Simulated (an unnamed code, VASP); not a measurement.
# Cross-check of HfS2 between VASP and the unnamed code, part 2 of 2

Wanted: the spread between two codes on one cell, functional and k mesh. The cell is taken from a series of runs on this material, whose earlier steps may have relaxed, scaled, displaced or heated it; both programs get it as it stands.

VASP 6.6.1 and the unnamed code.

So far: The starting structure; VASP: zone-centre phonons, PBE.

## Step 3: unnamed code: zone-centre phonons, PBE

Level of this step: the unnamed code beside VASP: Kohn-Sham DFT, plane waves, PBE (unnamed code).

The unnamed code runs on its PAW soft_1 files.

The same cell, functional and mesh now go to the unnamed code, which takes its cutoff from its data sets.

File input.yaml:

```yaml
crystal:
  lattice:
    - [3.8345246925, 0.0, 0.0]
    - [-1.9172623463, 3.3207957952, 0.0]
    - [0.0, 0.0, 29.504]
  atoms:
    - { symbol: Hf, position: [0.0, 0.0, 0.3389370933] }
    - { symbol: S, position: [0.3333333333, 0.6666666667, 0.385016602] }
    - { symbol: S, position: [0.6666666667, 0.3333333333, 0.2928575846] }
  periodic: [true, true, false]
kpoints:
  mp_grid: { grid: [9, 9, 1] }
hamiltonian:
  xc: pbe
  pseudopotentials: { kind: paw, paw: { folder: soft_1 } }
scf:
  occupations: { method: fixed }
output:
  eigenvalues: true
phonons:
  method: dfpt
```

Command:

```console
dft run input.yaml --threads 4 --pin off --max-ram 16384MiB --backend cpu --events-out ev --progress --plain --runs-dir out
```

Numbers of over 12 decimals in the logs are rounded to 6 here.

The program printed:

```text
Warning: crystal.symmetry: narrowed to the stabiliser of the run's FFT grids — unitary ops 12 → 6. A phonons.method: dfpt run fills in the rows of the dynamical matrix that it does not solve by its symmetry operations, which is exact only for operations that map its FFT grids onto themselves: filled in by any other, the frequencies could depend on the order in which like atoms are typed, or, by more than the grids' own error, on where the crystal sits among the grids' points. Excluded: 6 operations. The run can therefore solve more perturbations, solve them on more k-points, or both, and cost more. [rest of the remark cut]
Engine: dft, aarch64-unknown-linux-gnu
Pseudopotentials: kind: paw
Pseudopotential: Hf, paw, valence charge 26, recommended cutoff 420 eV (normal), soft_1/Hf.paw
Pseudopotential: S, paw, valence charge 6, recommended cutoff 420 eV (normal), soft_1/S.paw
Functional definition: PBE
  parameter kappa = 0.804
  parameter beta = 0.066725
  exchange = pbe_x(kappa = kappa, mu = beta*pi^2/3)
  correlation = pbe_c(beta = beta)
Crystal: 3 atoms, lattice volume = 375.694 Å³
Basis set: ecut = 420 eV, 7311 PW (Γ), exchange–correlation on 54×54×400 points (8 copies of the dense FFT grid, shifted against one another)
Bands: 23, of which v1, the nominal top of the filled ones, is band 19 counted from 1 (18 counted from 0)
Symmetry: 12 space group operations
k-points: 25 of 81 (irreducible under 2 space group operations, time reversal used)
Non-local potential: Hf, projectors of the file, l = 0: 3, l = 1: 2, l = 2: 2, l = 3: 3
Non-local potential: S, projectors of the file, l = 0: 2, l = 1: 2, l = 2: 1
PAW form: soft (Blöchl's): semilocal exchange-correlation on the pseudo side does not see the compensation charge
PAW one-centre angular grid: Hf, 590 points (default); XC on 64 Gauss nodes
PAW one-centre angular grid: S, 110 points (default); XC on 64 Gauss nodes
Initial density: superposition of atomic densities (neutral atoms: chi_scale 0, normalization atom)
Initial wavefunctions: pseudopotential atomic-orbital guess
Functional: x = pbe(κ = 0.804, μ = 0.219515), c = pbe(β = 0.066725)
SCF iter   1: F=—  HF=-17532.016570 eV  |F-HF|=—  |Δ(HF+E_count)|=         —  Δρ=2.39e-2  dr2=3.91e0  ethr=3.10e-3  ⟨swp⟩=7.1  Hψ=3095  notcnv=0  defer=44
preconditioner: auto → none  [insulator: Δε(μ)=2.973 eV  Ē_g=11.434 eV  n_scr=16 (ndim 8)  ℏωp=10.5 eV  f_vac=0.779  ε∞_Penn≈1.8]
SCF iter   2: F=—  HF=-17531.227641 eV  |F-HF|=—  |Δ(HF+E_count)|=   7.89e-1  Δρ=1.44e-2  dr2=1.54e0  ethr=3.10e-3  ⟨swp⟩=4.4  Hψ=1679  notcnv=0  defer=38
SCF iter   3: F=—  HF=-17530.917795 eV  |F-HF|=—  |Δ(HF+E_count)|=   3.10e-1  Δρ=6.10e-3  dr2=1.94e-1  ethr=3.10e-3  ⟨swp⟩=4.3  Hψ=1353  notcnv=0  defer=45
SCF iter   4: F=—  HF=-17530.892481 eV  |F-HF|=—  |Δ(HF+E_count)|=   2.53e-2  Δρ=2.90e-3  dr2=1.86e-2  ethr=5.09e-4  ⟨swp⟩=3.8  Hψ=1204  notcnv=0  defer=49
SCF iter   5: F=—  HF=-17530.895655 eV  |F-HF|=—  |Δ(HF+E_count)|=   3.17e-3  Δρ=5.84e-4  dr2=1.03e-3  ethr=4.90e-5  ⟨swp⟩=3.5  Hψ=1264  notcnv=0  defer=50
SCF iter   6: F=—  HF=-17530.895303 eV  |F-HF|=—  |Δ(HF+E_count)|=   3.51e-4  Δρ=1.63e-4  dr2=1.63e-4  ethr=2.71e-6  ⟨swp⟩=2.8  Hψ=1326  notcnv=0  defer=49
SCF iter   7: F=—  HF=-17530.895279 eV  |F-HF|=—  |Δ(HF+E_count)|=   2.42e-5  Δρ=4.57e-5  dr2=1.31e-5  ethr=4.28e-7  ⟨swp⟩=3.4  Hψ=1107  notcnv=0  defer=49
SCF iter   8: F=—  HF=-17530.895270 eV  |F-HF|=—  |Δ(HF+E_count)|=   8.62e-6  Δρ=1.73e-5  dr2=1.61e-6  ethr=3.45e-8  ⟨swp⟩=3.0  Hψ=1062  notcnv=0  defer=46
SCF iter   9: F=—  HF=-17530.895236 eV  |F-HF|=—  |Δ(HF+E_count)|=   3.45e-5  Δρ=3.23e-6  dr2=1.02e-7  ethr=4.24e-9  ⟨swp⟩=3.3  Hψ=1147  notcnv=0  defer=45
SCF iter  10: F=—  HF=-17530.895236 eV  |F-HF|=—  |Δ(HF+E_count)|=   1.20e-8  Δρ=4.59e-7  dr2=7.77e-10  ethr=2.68e-10  ⟨swp⟩=3.2  Hψ=1118  notcnv=0  defer=43
SCF iter  11: F=-17530.895236 eV  HF=-17530.895236 eV  |F-HF|=4.73e-11  |Δ(HF+E_count)|=   1.43e-9  Δρ=1.11e-7  dr2=4.65e-11  ethr=1.00e-12  ⟨swp⟩=23.0  Hψ=6727  notcnv=0
SCF 1 converged in 11 iterations: F = -17530.895236 eV  dr2 = 4.65e-11
  greatest PAW one-centre occupation: 0.999 electrons in one spin orbital (limit 2), on the Hf atom at site 0 (counted from 0), in its partial waves of l = 0
DFPT response loops at Γ: preconditioner auto → none (the input reference at scf.mixing.eps_inf says where Resta's filter doesn't serve); β = 0.50; Broyden in place of MSR1
SCF converged after 11 iterations
Free energy (F): -17530.895236 eV
Harris-Foulkes:  -17530.895236 eV  (|F-HF|=4.73e-11)
Internal energy: -17530.895236 eV  (E = F + TS)
E sigma→0 (E₀):  -17530.895236 eV
Fermi energy:    -6.680710 eV
--- Per-component energies (eV) ---
  E_band       = -799.165393
  E_kinetic    = 611.107010
  E_local      = -72737.424615  (includes V_loc(G=0)·N_el)
  E_nonlocal   = 129.370434
  E_hartree    = 35845.710415
  E_xc         = -442.001676
  E_vxc        = -416.984658  (∫ρ·V_xc dr)
  E_paw        = -8913.735295  (= ΣΔE_a)
  E_vpaw       = -76.654300  (= ΣTr[D̂ρ^β])
  E_aug_tail   = 0.000083  (compensation charges beyond the density's cutoff)
  E_ewald      = 27976.078408
  E_smearing   = -0.000000  (= −TS)
  E_closure    = 0.000000  (closes the sum)
  Σ components = -17530.895236   (vs F -17530.895236, Δ=0.00e0)
--- Band table (eV; the first three rows and the last of 25) ---
  k-point 0: bands = [... 15 lower, -9.3024, -7.0321, -6.6927, -6.6927, -4.5589, -4.5589, -3.6710, -1.2370]
  k-point 1: bands = [... 15 lower, -9.2275, -7.3818, -6.9631, -6.8416, -4.5021, -4.2103, -3.3913, -1.5049]
  k-point 2: bands = [... 15 lower, -9.0486, -8.4175, -7.4140, -6.7092, -4.6295, -3.5944, -2.9801, -1.7912]
  k-point 24: bands = [... 15 lower, -9.0113, -8.4356, -8.2833, -7.1657, -4.0243, -3.4930, -3.0180, -1.5080]
--- Phonons (Γ-DFPT): 6 representative perturbations + reference, on 25 of 81 k-points (Σ response iterations 35) ---
  ASR residual: 1.600e-4 → 0.000e0 eV/Å²; symmetrization residual: 1.789e-5 eV/Å²
  The last average, over the group as it would stand without the narrowing to the FFT grids, took up to 2.073e-6 eV/Å² of the zone centre's force constants
  ASR residual per site (eV/Å²): 6.10e-5 1.60e-4 1.59e-4
  Γ frequencies (cm⁻¹): 0.00 0.00 0.00 119.90 119.90 245.70 245.70 279.19 285.56
  non-analytic LO–TO correction: not included (Born effective charges unavailable; polar crystals: no LO–TO splitting at Γ)
```

It took 48 s on 4 threads of Arm Neoverse V2, shared host; peak memory 1.2 GiB.

Reading the cycles: dr2 is the Hartree energy of the density residual (eV), the measure of convergence; HF is the Harris–Foulkes estimate of the energy, which meets the free energy F at convergence.

## Step 4: Side by side

Known differences besides the potentials themselves: fixed occupations in the unnamed code, narrow Gaussian smearing in VASP; the unnamed code cuts the interaction across the vacuum, VASP repeats the sheet without a dipole correction; the data sets hold 38 valence electrons in the unnamed code (on its PAW soft_1 files) and 22 in VASP; the cutoff is 420 eV in the unnamed code and 500 eV in VASP. Total energies have different zeros and are not compared.

Both answers:

```csv
quantity,unnamed code,VASP,difference
optical mode 1 to 2 (cm⁻¹),119.9,115.5,+3.83 %
optical mode 3 to 4 (cm⁻¹),245.7,244.7,+0.43 %
optical mode 5 (cm⁻¹),279.2,278.1,+0.40 %
optical mode 6 (cm⁻¹),285.6,285.4,+0.06 %
```

Modes are paired by rising frequency, not by their patterns, so a pair may set unlike modes beside each other; they are those without the splitting of longitudinal modes. Where the cell holds vacuum, a pressure given here is an average over it and none of the material.

## Step 5: Summary of results

```yaml
r_m_s_difference_of_the_optical_zone_centre_modes_each_program_s_sorted_by_frequency_zone_centre_phonons_pbe: 2.7 cm⁻¹
difference_in_optical_mode_1_to_2_zone_centre_phonons_pbe: +3.8 %
```

**Reading.** The r.m.s. difference of the optical zone-centre modes, each program's sorted by frequency is 2.7 cm⁻¹ (zone-centre phonons, PBE). The data sets hold unlike numbers of valence electrons (38 in the unnamed code and 22 in VASP), so part of the differences may come from the potentials. Among the rows given in per cent, the largest difference of the zone-centre phonons, PBE pair is in optical mode 1 to 2, +3.8 %. How closely two codes agree says nothing of how well the functional describes the real material.

[Lines on the potential files, build, host, timing and source positions are cut from VASP's logs without a mark.]

[Logs are printed without paths, hosts, clocks, repeated set-up lines and the standing remarks that a program may print on its own settings, such as how far it seeks lower states.]

[Hosts, paths, dates, database ids (printed as entryN), source tags and the programs' standing remarks are cut or masked in the printed files.]

[VASP runs that did not converge can be left out without a line of their own.]
